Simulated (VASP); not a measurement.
Given:

```
CELL_PARAMETERS angstrom
      0.00000     2.60240     2.60240
      2.60240     0.00000     2.60240
      2.60240     2.60240     0.00000
ATOMIC_POSITIONS crystal
  Sr 0.00000 0.00000 0.00000
  O  0.50000 0.50000 0.50000
```

All values below come from PBE GGA, VASP's PBE PAW potentials (set 64) (plane waves; VASP 6.6.1). Settings: 600 eV cut-off, 8×8×8 Γ-centred mesh, Gaussian smearing of 0.050 eV, potentials Sr_sv O.

Each row applies one change to this cell, which was relaxed at other settings and keeps the small stress of the first row; at a fixed cut-off the stress holds a Pulay part, so it need not integrate to ΔE exactly. Stress is in GPa, positive when the cell is compressed; gaps are those on the k-mesh, and 0.00 means metallic.

```tsv
change	ΔE (meV/atom)	σxx	σyy	σzz	largest shear component, with its sign (GPa)	gap (eV)
none	0.0	-0.06	-0.06	-0.06	0.00	3.28
isotropic strain of -3.0 %	43.2	9.44	9.44	9.44	0.00	3.23
isotropic strain of +4.0 %	56.9	-7.70	-7.70	-7.70	0.00	2.98
isotropic strain of +0.5 %	0.8	-1.29	-1.29	-1.29	0.00	3.29
biaxial strain of +3.0 % in the xy plane	17.5	-5.13	-5.13	-2.64	0.00	3.18
shear strain γ_yz = -0.5 %	0.1	-0.06	-0.06	-0.06	0.27	3.28
biaxial strain of -0.5 % in the yz plane	0.7	0.40	1.01	1.01	0.00	3.27
isotropic strain of +1.0 %	3.7	-2.42	-2.42	-2.42	0.00	3.29
```

Failed runs are left out, and for metals the shear rows, which the mesh's noise covers.

The compound is SrO in the rock salt structure.
